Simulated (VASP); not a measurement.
Given:

```xyz
2
Lattice="0.0000 2.1063 2.1063 2.1063 0.0000 2.1063 2.1063 2.1063 0.0000" Properties=species:S:1:pos:R:3 pbc="T T T"
Ni     0.0000     0.0000     0.0000
O      2.1063     2.1063     2.1063
```

Computed with PBE GGA, VASP's PBE PAW potentials (set 64) (plane waves; VASP 6.6.1). Numerical set-up: 500 eV cut-off, 8×8×8 Γ-centred mesh, Gaussian smearing of 0.050 eV, potentials Ni O.

The run has a spin-polarised start. The cell has one Ni atom, so the order is ferromagnetic. Real NiO is an antiferromagnetic insulator, whose order needs a larger cell, so the moment and the bands here belong to the ferromagnetic state in PBE, not to NiO's ground state.

Question: What does the run give for the cell moment, energy per atom (σ→0), band gap (on the k-mesh) with the smallest direct gap where there is one?

Answer: 
```
Quantity                                                     Value
------------------------  ----------------------------------------
band gap (on the k-mesh)  none (metal, semimetal or under 0.01 eV)
cell moment                                                1.84 μB
energy per atom (σ→0)                               -5.741 eV/atom
```

Question: Give the moment on each site (PAW-sphere projection).

Answer: 
| site | moment (μB) |
|---|---|
| Ni1 | 1.50 |
| O2 | 0.29 |

Total energies compare only between runs with the same potentials, cut-off and functional.

The structure comes from a computed database's NiO entry (Fm-3m); how it stands against other phases isn't given here. It was relaxed first. The k-mesh is coarse (spacing up to 0.32 per Å, 2π included), so the numbers may not be converged in it.
